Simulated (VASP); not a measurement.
These are vdW-DF-cx, VASP's PBE PAW potentials (set 64) (plane waves; VASP) values and carry that method's errors.

Input for VASP

### KPOINTS
```
Regular mesh
0
gamma
  15 15 15
0 0 0
```

**POSCAR**
```
VN
1
    0.0000000000     2.0011060456     2.0011060456
    2.0011060456     0.0000000000     2.0011060456
    2.0011060456     2.0011060456     0.0000000000
V N
1 1
Direct
  0.0000000000   0.0000000000   0.0000000000
  0.5000000000   0.5000000000   0.5000000000
```

### INCAR
```
AGGAC = 0.0
ALGO = Normal
EDIFF = 1E-7
ENCUT = 520
GGA = CX
ISIF = 2
ISMEAR = 1
LASPH = .TRUE.
LCHARG = .FALSE.
LMAXMIX = 4
LREAL = .FALSE.
LUSE_VDW = .TRUE.
LWAVE = .FALSE.
NELM = 100
PREC = Accurate
SIGMA = 0.1
SYSTEM = VN
```

POTCAR, in this order: V_sv N (PBE.64 set). Program: vasp_std.

Question: What does the run give for the energy per atom (σ→0), pressure, band gap (on the k-mesh)?

Answer: 
| Item | Result |
|---|---|
| energy per atom (σ→0) | -7.732 eV/atom |
| band gap (on the k-mesh) | none (metal, semimetal or under 0.01 eV) |
| pressure | 23.82 GPa |

**OSZICAR**
```
...
DAV:   8    -0.155147291649E+02    0.68046E-01   -0.87564E-01  3314   0.148E+01    0.272E+00
DAV:   9    -0.154632751278E+02    0.51454E-01   -0.14077E-01  3577   0.594E+00    0.318E-01
DAV:  10    -0.154634431749E+02   -0.16805E-03   -0.73558E-03  3235   0.103E+00    0.238E-01
DAV:  11    -0.154633610462E+02    0.82129E-04   -0.28188E-04  3240   0.239E-01    0.349E-02
DAV:  12    -0.154633658699E+02   -0.48237E-05   -0.35588E-05  3225   0.522E-02    0.408E-02
DAV:  13    -0.154633625862E+02    0.32837E-05   -0.11279E-05  3190   0.294E-02    0.650E-03
DAV:  14    -0.154633626469E+02   -0.60707E-07   -0.52606E-07  3170   0.102E-02
   1 F= -.15463363E+02 E0= -.15463041E+02  d E =-.965616E-03
```

The compound is VN in the rock salt structure, which distorts at low temperature. This cell is one point of a volume scan, at 0.94 of the reference volume. The run is not spin-polarised, so no magnetic state was tried. VASP warned that the highest of the 13 bands is occupied at some k-points; a run with more bands would show whether this matters.
